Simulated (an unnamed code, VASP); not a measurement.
# Cross-check of Te2Ru between VASP and the unnamed code

One calculation is typed for both programs; each brings its own data sets. How far apart do they land? Of the first pair: The structure shown is the start of the unnamed-code relaxation below; VASP solves that cell, so the two are compared at the walk's first step.

Program: the unnamed code. Level of theory: plane waves, with VASP 6.6.1 beside it; PBEsol. Results are calculated unless marked as measured.

**1. Starting point**

The cell holds 3 atoms: 1 Ru and 2 Te. Its edges and angles: a = 3.976 Å, b = 3.976 Å, c = 30.489 Å, α = 90.0°, β = 90.0°, γ = 120.0°. Vacuum lies along c. The height across the vacuum is the one that the program set for its solve, not the one typed.

**2. The unnamed code: relaxation, PBEsol**

The unnamed code runs on its default PAW (the set named soft_2) files.

The two programs are compared at the cell with which this relaxation starts, whose forces are those of its first step.

Contents of input.yaml:

```yaml
crystal:
  lattice:
    - [3.976, 0.0, 0.0]
    - [-1.988, 3.4433170054, 0.0]
    - [0.0, 0.0, 19.344293448]
  atoms:
    - { symbol: Ru, position: [0.0, 0.0, 0.5] }
    - { symbol: Te, position: [0.3333333333, 0.6666666667, 0.586441344] }
    - { symbol: Te, position: [0.6666666667, 0.3333333333, 0.413558656] }
  periodic: [true, true, false]
kpoints:
  mp_grid: { grid: [6, 6, 1] }
hamiltonian:
  xc: pbesol
scf:
  occupations: { method: fermi_dirac, width: 0.02 }
relax:
  f_tol: 0.01
  max_steps: 80
  cell: {}
output:
  write_density: true
  write_potential: true
  elf: true
  volumetric_format: npy
```

The run is started by

```bash
$ dft run input.yaml --threads 4 --pin off --max-ram 14745MiB --backend cpu --events-out ev --progress --plain --runs-dir out
```

Numbers of over 12 decimals in the logs are rounded to 6 here.

Log:

```text
Warning: crystal.periodic: the lattice vector that does not repeat stood 0.000° off the slab's normal, 19.344 Å along it as the deck builds it. The run solves the slab on a vector along the normal, 30.489 Å long, with every atom where it was (on the deck's vector they left 16.00 Å outside them, and the widest stretch free of ions among them is 1.67 Å). A fractional position that the run reports is one of the run's ce [...]
crystal.periodic: the lattice vector that does not repeat stood 0.000° off the slab's normal, 19.344 Å along it as the deck builds it. The run solves the slab on a vector along the normal, 30.489 Å long, with every atom where it was (on the deck's vector they left 16.00 Å outside them, and the widest stretch free of ions among them is 1.67 Å). A fractional position that the run reports is one of the run's cell, which [...]
Engine: dft, aarch64-unknown-linux-gnu
Pseudopotentials: kind: paw
Pseudopotential: Ru, paw, valence charge 16, recommended cutoff 420 eV (normal), Ru.paw
Pseudopotential: Te, paw, valence charge 16, recommended cutoff 420 eV (normal), Te.paw
Functional definition: PBEsol
  exchange = pbesol_x
  correlation = pbesol_c
Crystal: 3 atoms, lattice volume = 417.408 Å³
Basis set: ecut = 420 eV, 8237 PW (Γ), exchange–correlation on 54×54×432 points (8 copies of the dense FFT grid, shifted against one another)
Bands: 29, of which v1, the nominal top of the filled ones, is band 24 counted from 1 (23 counted from 0)
Symmetry: 12 space group operations
Space group: P-3m1 (ITA 164), of the structure as read, at distance tolerance 7.5e-5 Å
k-points: 7 of 36
Non-local potential: Ru, projectors of the file, l = 0: 3, l = 1: 2, l = 2: 2, l = 3: 1
Non-local potential: Te, projectors of the file, l = 0: 2, l = 1: 2, l = 2: 2, l = 3: 2
PAW form: soft (Blöchl's): semilocal exchange-correlation on the pseudo side does not see the compensation charge
PAW frozen core: Ru, regenerated for the run's functional, and the local potential with it (the file was generated under x = pbe(κ = 0.804, μ = 0.219515), c = pbe(β = 0.066725))
PAW frozen core: Te, regenerated for the run's functional, and the local potential with it (the file was generated under x = pbe(κ = 0.804, μ = 0.219515), c = pbe(β = 0.066725))
PAW one-centre angular grid: Ru, 590 points (default); XC on 64 Gauss nodes
PAW one-centre angular grid: Te, 590 points (default); XC on 64 Gauss nodes
Initial density: superposition of atomic densities (neutral atoms: chi_scale 0, normalization atom), corrected by the library's trained network
Initial wavefunctions: pseudopotential atomic-orbital guess
Functional: x = pbesol(κ = 0.804, μ = 0.123457), c = pbesol(β = 0.046)
SCF iter   1: F=—  HF=-19618.435793 eV  |F-HF|=—  |Δ(HF+E_count)|=         —  Δρ=2.60e-3  dr2=4.05e-2  ethr=1.77e-3  ⟨swp⟩=13.7  Hψ=1378  notcnv=0
[...]
preconditioner: auto → LDOS  [insulator: Δε(μ)=0.082 eV  Ē_g=7.509 eV  σ=0.020 eV  W_gap=0.59  n_scr=18 (ndim 8)  ℏωp=8.9 eV  f_vac=0.760  D(μ)=4.83/eV (n_scr^D=14)  ε∞_Penn≈2.4  β→1.0]
SCF iter   2: F=—  HF=-19619.357705 eV  |F-HF|=—  |Δ(HF+E_count)|=   9.17e-5  Δρ=2.43e-4  dr2=2.57e-4  ethr=1.27e-6  ⟨swp⟩=3.0  Hψ=408  notcnv=0
SCF iter   3: F=—  HF=-19619.357732 eV  |F-HF|=—  |Δ(HF+E_count)|=   2.69e-5  Δρ=6.45e-5  dr2=2.10e-5  ethr=5.36e-7  ⟨swp⟩=3.0  Hψ=458  notcnv=0
SCF iter   4: F=—  HF=-19619.357729 eV  |F-HF|=—  |Δ(HF+E_count)|=   3.44e-6  Δρ=1.20e-5  dr2=8.56e-7  ethr=4.37e-8  ⟨swp⟩=3.6  Hψ=448  notcnv=0
SCF iter   5: F=-19619.357729 eV  HF=-19619.357729 eV  |F-HF|=4.22e-8  |Δ(HF+E_count)|=   7.91e-7  Δρ=3.74e-6  dr2=1.08e-7  ethr=6.25e-10  ⟨swp⟩=15.0  Hψ=1929  notcnv=0
SCF 7 converged in 5 iterations: F = -19619.357729 eV  dr2 = 1.08e-7
relax step   7: F+E_penalty+E_count = -19619.35772934 eV  Δ(F+E_penalty+E_count) = -1.163e-3 eV  max|allowed force component| = 1.097e-2 eV/Å  Δτ_max = 0.0165 Å  P = -0.066 N/m  Ω = 351.609 Å³  energy of the carried Pulay correction = +2.460e-3 eV  fix = [c, alpha, beta]  reactions: c -0.000 N/m  (5 SCF iters, dr2 threshold 3.00e-7 eV, accepted)
[...]
relax step   8: F+E_penalty+E_count = -19619.35776856 eV  Δ(F+E_penalty+E_count) = -3.922e-5 eV  max|allowed force component| = 6.797e-3 eV/Å  Δτ_max = 0.0001 Å  P = +0.034 N/m  Ω = 351.069 Å³  energy of the carried Pulay correction = +2.482e-3 eV  fix = [c, alpha, beta]  reactions: c +0.000 N/m  (6 SCF iters, dr2 threshold 7.53e-9 eV, accepted)
[...]
relax step   9: F+E_penalty+E_count = -19619.35523464 eV  Δ(F+E_penalty+E_count) = +2.534e-3 eV  max|allowed force component| = 7.236e-3 eV/Å  Δτ_max = 0.0000 Å  P = +0.029 N/m  Ω = 351.069 Å³  fix = [c, alpha, beta]  reactions: c +0.000 N/m  stress off target by 2.95e-2 N/m on what of the cell is left free  SCF on the basis re-selected at this cell (its energy is not comparable with the rows above)  (8 SCF iters)
basis re-selected at this cell: Δ(F+E_penalty+E_count) = +2.534e-3 eV, ΔP = -0.004 N/m vs the last step (what re-selecting the basis moved, of the pressure what is left beyond the Pulay correction that the steps carried, after the strain that the cell walked since its last selection, with what the two solves' SCF thresholds leave and, on support functions, any second-order correction that the steps lacked; it is no measure of the basis error at this ecutwfc). The dense FFT grid was sized anew with the basis: this SCF ran on 25×25×216 points, the steps before it on 27×27×216, so part of this shift can come from that change (see relax.cell in the input reference). [rest of the remark cut]
SCF converged after 8 iterations
Free energy (F): -19619.355235 eV
Harris-Foulkes:  -19619.355235 eV  (|F-HF|=2.91e-11)
Internal energy: -19619.349075 eV  (E = F + TS)
E sigma→0 (E₀):  -19619.352155 eV
Entropy (-TS):   -0.006160 eV (-2.053 meV/atom)
Fermi energy:    -4.677994 eV
--- Per-component energies (eV) ---
  E_band       = -1451.135730
  E_kinetic    = 880.052338
  E_local      = -112991.775409  (includes V_loc(G=0)·N_el)
  E_nonlocal   = -267.243343
  E_hartree    = 56180.682113
  E_xc         = -436.281968
  E_vxc        = -447.109807  (∫ρ·V_xc dr)
  E_paw        = -12571.266479  (= ΣΔE_a)
  E_vpaw       = -986.422769  (= ΣTr[D̂ρ^β])
  E_aug_tail   = -0.000562  (compensation charges beyond the density's cutoff)
  E_ewald      = 49585.481309
  E_core_change = 1.002926  (= ΣΔE_core)
  E_smearing   = -0.006160  (= −TS)
  E_closure    = -0.000000  (closes the sum)
  Σ components = -19619.355235   (vs F -19619.355235, Δ=0.00e0)
--- Forces (eV/Å), atoms counted from 1 ---
  atom   1  Ru     0.00000000     0.00000000     0.00000000
  atom   2  Te     0.00000000    -0.00000000     0.00723579
  atom   3  Te     0.00000000     0.00000000    -0.00723579
  max |Σ_I F_I| component: 1.05e-30 eV/Å
--- 2D stress c σ (N/m, compression-positive) ---
        0.029463      -0.000000       0.000000
        0.000000       0.029463       0.000000
        0.000000       0.000000       0.000000
  P = ½ c Tr σ = 0.0295 N/m
--- Band table (eV; the first three rows and the last of 7) ---
  k-point 0: bands = [... 20 lower, -6.3050, -6.2171, -5.7056, -3.6611, -3.6611, -1.1919, -1.1919, -0.6107, ... 1 higher]
  k-point 1: bands = [... 20 lower, -6.5298, -5.9961, -5.6495, -4.3467, -3.7350, -2.8066, -1.6709, -0.1446, ... 1 higher]
  k-point 2: bands = [... 20 lower, -6.4540, -6.3955, -6.2435, -4.6686, -4.5084, -2.6039, -1.8506, 0.0080, ... 1 higher]
  k-point 6: bands = [... 20 lower, -7.6052, -7.6052, -5.5489, -4.8383, -4.8383, -2.9076, -2.9076, 0.3460, ... 1 higher]
  the weakly bound empty levels are not read free of the cell's end (no_gap_told)
--- Relaxed structure (8 steps of the walk, 7 accepted, 1 SCFs on fresh bases) ---
  F+E_penalty+E_count = -19619.35523464 eV   max|allowed force component| = 7.236e-3 eV/Å   (the final SCF, on the basis selected at the relaxed cell)
  cell:  # Å, volume = 351.0690 Å³
    - [3.646383, 0, 0]
    - [-1.823192, 3.157860, 0]
    - [0, 0, 30.488587]
  atoms:
    - { symbol: Ru, position: [0, 0, 0.317238] }
    - { symbol: Te, position: [0.333333, 0.666667, 0.369331] }
    - { symbol: Te, position: [0.666667, 0.333333, 0.265145] }
```

Run time: 16 s. Hardware: 4 threads of Arm Neoverse V1, shared host; peak memory 0.74 GiB.

Reading the cycles: dr2 is the Hartree energy of the density residual (eV), the measure of convergence; HF is the Harris–Foulkes estimate of the energy, which meets the free energy F at convergence.

**3. VASP: single point, PBEsol, start cell, pair 1**

The same cell, functional, mesh and smearing now go to VASP, with its own data sets.

Lines of VASP's logs that name or quote its potential files are left out.

Contents of INCAR:

```
SYSTEM = Te2Ru
PREC = Accurate
ENCUT = 400
EDIFF = 1E-06
NELM = 120
ISMEAR = -1
SIGMA = 0.02
LREAL = .FALSE.
ALGO = Normal
GGA = PS
NBANDS = 19
LASPH = .TRUE.
LORBIT = 11
LWAVE = .FALSE.
LCHARG = .FALSE.
ISIF = 2
LDIPOL = .TRUE.
IDIPOL = 3
DIPOL = 0.5 0.5 0.317
LVHAR = .TRUE.
GGA_COMPAT = .FALSE.
NELMDL = -8
```

Contents of POSCAR:

```
Te2Ru
1.0
    3.9760000000      0.0000000000      0.0000000000
   -1.9880000000      3.4433170000      0.0000000000
    0.0000000000      0.0000000000     30.4885870000
Ru Te
1 2
Direct
    0.0000000000      0.0000000000      0.3172382833
    0.3333333817      0.6666667635      0.3720832651
    0.6666666183      0.3333332365      0.2623932687
```

Contents of KPOINTS:

```
Automatic mesh
0
Gamma
6 6 1
0 0 0
```

PAW data sets: Ru_pv and Te (PBE family, release 64).

The run is started by

```bash
$ mpirun -np 1 vasp_std
```

Log:

```text
[banner, memory and clock lines left out]
running    1 mpi-ranks, on    1 nodes
 distrk:  each k-point on    1 cores,    1 groups
 distr:  one band on    1 cores,    1 groups

 POSCAR found type information on POSCAR RuTe
 POSCAR found :  2 types and       3 ions
|                                                                             |
|               ----> ADVICE to this user running VASP <----                  |
|                                                                             |
|     You enforced a specific xc type in the INCAR file but a different       |
|     [... a line on the potential file left out ...]
|     I HOPE YOU KNOW WHAT YOU ARE DOING!                                     |
|                                                                             |

 LDA part: xc-table for (Slater+PW92), standard interpolation
 POSCAR, INCAR and KPOINTS ok, starting setup
 FFT: planning ... GRIDC
 FFT: planning ... GRID_SOFT
 FFT: planning ... GRID
 WAVECAR not read
 entering main loop
       N       E                     dE             d eps       ncg     rms          rms(c)
DAV:   1     0.104756068424E+03    0.10476E+03   -0.99977E+03   378   0.782E+02
DAV:   2    -0.718755297918E+01   -0.11194E+03   -0.11030E+03   376   0.163E+02
DAV:   3    -0.163723626763E+02   -0.91848E+01   -0.89419E+01   349   0.410E+01
DAV:   4    -0.165980808422E+02   -0.22572E+00   -0.22531E+00   366   0.716E+00
DAV:   5    -0.166020505147E+02   -0.39697E-02   -0.39692E-02   368   0.107E+00
DAV:   6    -0.166022170778E+02   -0.16656E-03   -0.16656E-03   395   0.183E-01
DAV:   7    -0.166022195386E+02   -0.24608E-05   -0.24608E-05   377   0.267E-02
DAV:   8    -0.166022196031E+02   -0.64436E-07   -0.64476E-07   269   0.373E-03    0.895E+00
DAV:   9    -0.165518866619E+02    0.50333E-01   -0.57633E+00   287   0.133E+01    0.563E+00
DAV:  10    -0.165742043606E+02   -0.22318E-01   -0.85522E+00   281   0.151E+01    0.585E+00
DAV:  11    -0.161266901177E+02    0.44751E+00   -0.25883E+00   287   0.857E+00    0.818E-01
DAV:  12    -0.161282868941E+02   -0.15968E-02   -0.48088E-02   296   0.127E+00    0.487E-01
DAV:  13    -0.161264250825E+02    0.18618E-02   -0.10343E-02   301   0.600E-01    0.204E-01
DAV:  14    -0.161261974978E+02    0.22758E-03   -0.74342E-04   307   0.150E-01    0.662E-02
[...]
DAV:  18    -0.161264004415E+02   -0.73917E-04   -0.19980E-05   328   0.161E-02    0.100E-02
DAV:  19    -0.161265408715E+02   -0.14043E-03   -0.23231E-05   286   0.287E-02    0.839E-03
DAV:  20    -0.161265641580E+02   -0.23286E-04   -0.10994E-06   280   0.469E-03    0.453E-03
DAV:  21    -0.161265913827E+02   -0.27225E-04   -0.87804E-07   228   0.528E-03    0.225E-03
DAV:  22    -0.161266153835E+02   -0.24001E-04   -0.95869E-07   252   0.342E-03    0.105E-03
DAV:  23    -0.161266200446E+02   -0.46611E-05   -0.82474E-08   196   0.128E-03    0.675E-04
DAV:  24    -0.161266271665E+02   -0.71219E-05   -0.14770E-07   222   0.102E-03    0.673E-04
DAV:  25    -0.161266277492E+02   -0.58271E-06   -0.21039E-08   184   0.687E-04
   1 F= -.16126628E+02 E0= -.16118461E+02  d E =-.163325E-01
```

Hardware: 1 MPI rank of Intel Xeon Platinum 8375C at 2.90GHz (Ice Lake), shared host.

(Continued in part 2 of 2.)

[Lines on the potential files, build, host, timing and source positions are cut from VASP's logs without a mark.]

[Logs are printed without paths, hosts, clocks, repeated set-up lines and the standing remarks that a program may print on its own settings, such as how far it seeks lower states.]

[Hosts, paths, dates, database ids (printed as entryN), source tags and the programs' standing remarks are cut or masked in the printed files.]

[VASP runs that did not converge can be left out without a line of their own.]
